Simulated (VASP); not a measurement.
OSZICAR of a VASP run on K2S (antifluorite):

OSZICAR:
```
       N       E                     dE             d eps       ncg     rms          rms(c)
DAV:   1     0.167284338908E+03    0.16728E+03   -0.11437E+04   512   0.134E+03
DAV:   2     0.215894282079E+01   -0.16513E+03   -0.16316E+03   552   0.390E+02
DAV:   3    -0.104260858671E+02   -0.12585E+02   -0.12570E+02  1000   0.813E+01
DAV:   4    -0.106314297041E+02   -0.20534E+00   -0.20532E+00   680   0.993E+00
DAV:   5    -0.106401935077E+02   -0.87638E-02   -0.87634E-02   872   0.153E+00    0.117E+01
DAV:   6    -0.920315790148E+01    0.14370E+01   -0.40936E+00   568   0.112E+01    0.983E+00
DAV:   7    -0.910281843189E+01    0.10034E+00   -0.13636E+00   696   0.535E+00    0.650E+00
DAV:   8    -0.911579414031E+01   -0.12976E-01   -0.44327E-01   616   0.433E+00    0.217E+00
DAV:   9    -0.909069679613E+01    0.25097E-01   -0.16393E-01   616   0.226E+00    0.247E-01
DAV:  10    -0.909161462608E+01   -0.91783E-03   -0.68832E-03   752   0.492E-01    0.397E-01
DAV:  11    -0.909162020902E+01   -0.55829E-05   -0.85371E-05   744   0.691E-02    0.304E-01
DAV:  12    -0.909148457999E+01    0.13563E-03   -0.90903E-04   688   0.206E-01    0.292E-02
DAV:  13    -0.909149132586E+01   -0.67459E-05   -0.61764E-05   696   0.497E-02    0.206E-02
DAV:  14    -0.909149095849E+01    0.36737E-06   -0.23270E-06   688   0.141E-02
   1 F= -.10818002E+01 E0= -.10818002E+01  d E =-.108180E+01
```

Which electronic solver shows in the log?

It is blocked Davidson (ALGO = Normal, or the opening steps of other solvers). The INCAR had ALGO = Normal.

Can the final energy be trusted as converged?

Self-consistency was reached. It stopped with EDIFF = 1E-6, NELM = 100, NSW = 40 and EDIFFG = -0.02 after 1 ionic step (LDA (Ceperley-Alder, Perdew-Zunger), plane waves, VASP's LDA PAW potentials (set 64)).

The compound is K2S in the antifluorite structure. It was relaxed first under an external pressure of 20 GPa, which this run applies too (PSTRESS = 200). So F in the last line is the enthalpy, the energy of the last DAV line plus pressure times volume.
